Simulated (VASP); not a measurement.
Level of theory: PBEsol GGA, VASP's PBE PAW potentials (set 64) (plane waves; VASP).

A VASP calculation is set up with these files.

### INCAR
```
SYSTEM  =  ZrRu
PREC  =  Accurate; ENCUT  =  400; LREAL  =  .FALSE.
LASPH  =  .TRUE.
EDIFF  =  1E-6; NELM  =  100; ALGO  =  Normal
LMAXMIX  =  4
ISMEAR  =  1; SIGMA  =  0.1
GGA  =  PS
IBRION  =  2; NSW  =  60; ISIF  =  3
EDIFFG  =  -0.01
LWAVE  =  .FALSE.; LCHARG  =  .FALSE.
```

### POSCAR
```
ZrRu
1.0
  3.2620000000   0.0000000000   0.0000000000
  0.0000000000   3.2620000000   0.0000000000
  0.0000000000   0.0000000000   3.2620000000
Zr Ru
1 1
Direct
  0.5000000000   0.5000000000   0.5000000000
  0.0000000000   0.0000000000   0.0000000000
```

**KPOINTS**
```
Automatic mesh
0
Gamma
10 10 10
0 0 0
```

POTCAR, in this order: Zr_sv Ru_pv (PBE.64 set). Program: vasp_std.

Output of the run:

### OUTCAR
```
 ion  position               nearest neighbor table
   1  0.500  0.500  0.500-   2 2.82   2 2.82   2 2.82   2 2.82   2 2.82   2 2.82   2 2.82   2 2.82
  LATTYP: Found a simple cubic cell.
 ALAT       =     3.2620000000
 Subroutine PRICEL returns:
 Original cell was already a primitive cell.
 Subroutine GETGRP returns: Found 48 space group operations
The static configuration has the point symmetry O_h .
The dynamic configuration has the point symmetry O_h .
 Subroutine INISYM returns: Found 48 space group operations
 Subroutine IBZKPT returns following result:
 Found     56 irreducible k-points:

 Following reciprocal coordinates:
            Coordinates               Weight
  0.000000  0.000000  0.000000      1.000000
  0.100000  0.000000  0.000000      6.000000
  0.200000  0.000000  0.000000      6.000000
  0.300000  0.000000  0.000000      6.000000
  0.400000  0.000000  0.000000      6.000000
  0.500000  0.000000  0.000000      3.000000
  0.100000  0.100000  0.000000     12.000000
  0.200000  0.100000  0.000000     24.000000
  0.300000  0.100000  0.000000     24.000000
  0.400000  0.100000  0.000000     24.000000
  0.500000  0.100000  0.000000     12.000000
  0.200000  0.200000  0.000000     12.000000
  0.300000  0.200000  0.000000     24.000000
  0.400000  0.200000  0.000000     24.000000
  0.500000  0.200000  0.000000     12.000000
  0.300000  0.300000  0.000000     12.000000
  0.400000  0.300000  0.000000     24.000000
  0.500000  0.300000  0.000000     12.000000
  0.400000  0.400000  0.000000     12.000000
  0.500000  0.400000  0.000000     12.000000
  0.500000  0.500000  0.000000      3.000000
  0.100000  0.100000  0.100000      8.000000
  0.200000  0.100000  0.100000     24.000000
  0.300000  0.100000  0.100000     24.000000
  0.400000  0.100000  0.100000     24.000000
  0.500000  0.100000  0.100000     12.000000
  0.200000  0.200000  0.100000     24.000000
  0.300000  0.200000  0.100000     48.000000
  0.400000  0.200000  0.100000     48.000000
  0.500000  0.200000  0.100000     24.000000
  0.300000  0.300000  0.100000     24.000000
  0.400000  0.300000  0.100000     48.000000
  0.500000  0.300000  0.100000     24.000000
  0.400000  0.400000  0.100000     24.000000
  0.500000  0.400000  0.100000     24.000000
  0.500000  0.500000  0.100000      6.000000
  0.200000  0.200000  0.200000      8.000000
  0.300000  0.200000  0.200000     24.000000
  0.400000  0.200000  0.200000     24.000000
  0.500000  0.200000  0.200000     12.000000
   k-points           NKPTS =     56   k-points in BZ     NKDIM =     56   number of bands    NBANDS=     17
   number of dos      NEDOS =    301   number of ions     NIONS =      2
   total plane-waves  NPLWV =  13824
   dimension x,y,z NGX =    24 NGY =   24 NGZ =   24
   dimension x,y,z NGXF=    48 NGYF=   48 NGZF=   48
   ions per type =               1   1
   PREC   = accura    normal or accurate (medium, high low for compatibility)
   ISTART =      0    job   : 0-new  1-cont  2-samecut
   ICHARG =      2    charge: 1-file 2-atom 10-const
   ISPIN  =      1    spin polarized calculation?
   LNONCOLLINEAR =      F non collinear calculations
   LSORBIT =      F    spin-orbit coupling
   INIWAV =      1    electr: 0-lowe 1-rand  2-diag
   ENCUT  =  400.0 eV  29.40 Ry    5.42 a.u.   5.32  5.32  5.32*2*pi/ulx,y,z
   NELM   =    100;   NELMIN=  2; NELMDL= -5     # of ELM steps
   EDIFF  = 0.1E-05   stopping-criterion for ELM
   LREAL  =      F    real-space projection
   NLSPLINE    = F    spline interpolate recip. space projectors
   LMAXMIX     =    4 max onsite mixed and CHGCAR
   VOSKOWN=      0    Vosko Wilk Nusair interpolation
...
```

OSZICAR:
```
       N       E                     dE             d eps       ncg     rms          rms(c)
DAV:   1     0.211338994298E+03    0.21134E+03   -0.13385E+04  1936   0.129E+03
DAV:   2    -0.118564278143E+02   -0.22320E+03   -0.22082E+03  2205   0.408E+02
DAV:   3    -0.213383123452E+02   -0.94819E+01   -0.94099E+01  3232   0.718E+01
DAV:   4    -0.215757226738E+02   -0.23741E+00   -0.23698E+00  2239   0.879E+00
DAV:   5    -0.215830742116E+02   -0.73515E-02   -0.73501E-02  2708   0.106E+00    0.178E+01
DAV:   6    -0.207131460513E+02    0.86993E+00   -0.22437E+00  2017   0.133E+01    0.655E+00
DAV:   7    -0.206692418613E+02    0.43904E-01   -0.26834E+00  2382   0.783E+00    0.400E+00
DAV:   8    -0.205087771893E+02    0.16046E+00   -0.10543E+00  2205   0.577E+00    0.107E+00
DAV:   9    -0.205099062597E+02   -0.11291E-02   -0.28505E-02  2114   0.150E+00    0.192E-01
DAV:  10    -0.205094971830E+02    0.40908E-03   -0.21776E-03  2274   0.344E-01    0.326E-02
DAV:  11    -0.205095071210E+02   -0.99380E-05   -0.69654E-05  2645   0.628E-02    0.184E-02
DAV:  12    -0.205095068811E+02    0.23986E-06   -0.52283E-06  2168   0.188E-02
   1 F= -.20509507E+02 E0= -.20509566E+02  d E =-.205095E+02
       N       E                     dE             d eps       ncg     rms          rms(c)
DAV:   1    -0.237594176420E+02   -0.32499E+01   -0.73355E+01  1904   0.922E+01    0.223E+01
DAV:   2    -0.223747014624E+02    0.13847E+01   -0.48442E+01  1971   0.444E+01    0.108E+01
DAV:   3    -0.205306328825E+02    0.18441E+01   -0.13841E+01  2169   0.234E+01    0.299E+00
DAV:   4    -0.204105179025E+02    0.12011E+00   -0.87977E-01  2500   0.766E+00    0.266E+00
DAV:   5    -0.204344621020E+02   -0.23944E-01   -0.63341E-02  2823   0.113E+00    0.132E+00
DAV:   6    -0.204471821504E+02   -0.12720E-01   -0.26334E-02  2863   0.811E-01    0.183E-01
DAV:   7    -0.204479314810E+02   -0.74933E-03   -0.12416E-03  2800   0.275E-01    0.607E-02
DAV:   8    -0.204479588821E+02   -0.27401E-04   -0.76753E-05  2163   0.738E-02    0.165E-02
DAV:   9    -0.204479594524E+02   -0.57023E-06   -0.66063E-06  2260   0.154E-02
   2 F= -.20447959E+02 E0= -.20447609E+02  d E =0.615474E-01
       N       E                     dE             d eps       ncg     rms          rms(c)
DAV:   1    -0.222231661521E+02   -0.17752E+01   -0.34900E+01  1904   0.655E+01    0.118E+01
DAV:   2    -0.226598204255E+02   -0.43665E+00   -0.41504E+01  2366   0.362E+01    0.119E+01
DAV:   3    -0.205306644747E+02    0.21292E+01   -0.16405E+01  2262   0.199E+01    0.247E+00
DAV:   4    -0.205070308075E+02    0.23634E-01   -0.42011E-01  2526   0.500E+00    0.125E+00
DAV:   5    -0.205177716204E+02   -0.10741E-01   -0.21247E-02  2773   0.667E-01    0.736E-01
DAV:   6    -0.205259426393E+02   -0.81710E-02   -0.12605E-02  2880   0.477E-01    0.171E-01
DAV:   7    -0.205265066869E+02   -0.56405E-03   -0.74950E-04  2981   0.180E-01    0.406E-02
DAV:   8    -0.205265135023E+02   -0.68155E-05   -0.21741E-05  2138   0.403E-02    0.934E-03
DAV:   9    -0.205265134806E+02    0.21759E-07   -0.28976E-06  1819   0.164E-02
   3 F= -.20526513E+02 E0= -.20526550E+02  d E =-.170066E-01
       N       E                     dE             d eps       ncg     rms          rms(c)
DAV:   1    -0.205266671780E+02   -0.15368E-03   -0.30448E-03  1907   0.601E-01    0.121E-01
DAV:   2    -0.205267045620E+02   -0.37384E-04   -0.33875E-03  2188   0.336E-01    0.109E-01
DAV:   3    -0.205265211870E+02    0.18337E-03   -0.12768E-03  2258   0.188E-01    0.171E-02
DAV:   4    -0.205265174495E+02    0.37376E-05   -0.46879E-05  2469   0.547E-02    0.143E-02
DAV:   5    -0.205265190271E+02   -0.15777E-05   -0.25277E-06  1746   0.102E-02    0.585E-03
DAV:   6    -0.205265204027E+02   -0.13755E-05   -0.14473E-06  1435   0.679E-03    0.172E-03
DAV:   7    -0.205265205900E+02   -0.18733E-06   -0.22192E-07   961   0.326E-03
   4 F= -.20526521E+02 E0= -.20526555E+02  d E =-.170137E-01
```

### OUTCAR
```
------------------------ aborting loop because EDIFF is reached ----------------------------------------
  FORCE on cell =-STRESS in cart. coord.  units (eV):
  Direction    XX          YY          ZZ          XY          YZ          ZX
  --------------------------------------------------------------------------------------
  Total       -0.0015271     -0.0015271     -0.0015271     -0.0000000      0.0000000     -0.0000000
  in kB       -0.0725110     -0.0725110     -0.0725110     -0.0000000      0.0000000     -0.0000000
  external PRESSURE =      -0.0725110 kB  Pullay stress =       0.0000000 kB
  volume of cell :       33.74
      direct lattice vectors                 reciprocal lattice vectors
     3.231403701 -0.000000000  0.000000000     0.309463036  0.000000000  0.000000000
    -0.000000000  3.231403701  0.000000000     0.000000000  0.309463036  0.000000000
    -0.000000000 -0.000000000  3.231403701    -0.000000000 -0.000000000  0.309463036
  FREE ENERGIE OF THE ION-ELECTRON SYSTEM (eV)
  ---------------------------------------------------
  free  energy   TOTEN  =       -20.5265205900 eV

  energy  without entropy=      -20.5266234286  energy(sigma->0) =      -20.52655487

 reached required accuracy - stopping structural energy minimisation
```
(Selected blocks of OUTCAR.)

CONTCAR:
```
ZrRu
   1.00000000000000
     3.2314037010114918   -0.0000000000000000    0.0000000000000000
    -0.0000000000000000    3.2314037010114918    0.0000000000000000
    -0.0000000000000000   -0.0000000000000000    3.2314037010114918
  Zr              Ru
     1     1
Direct
     0.5000000000000000    0.5000000000000000    0.5000000000000000
     0.0000000000000000    0.0000000000000000    0.0000000000000000
```

Energy and stress use the plane-wave basis of the starting cell.

The structure comes from a computed database's ZrRu entry (Pm-3m); how it stands against other phases isn't given here. This run relaxes it. Symmetry was kept, so distortions that lower it aren't found.
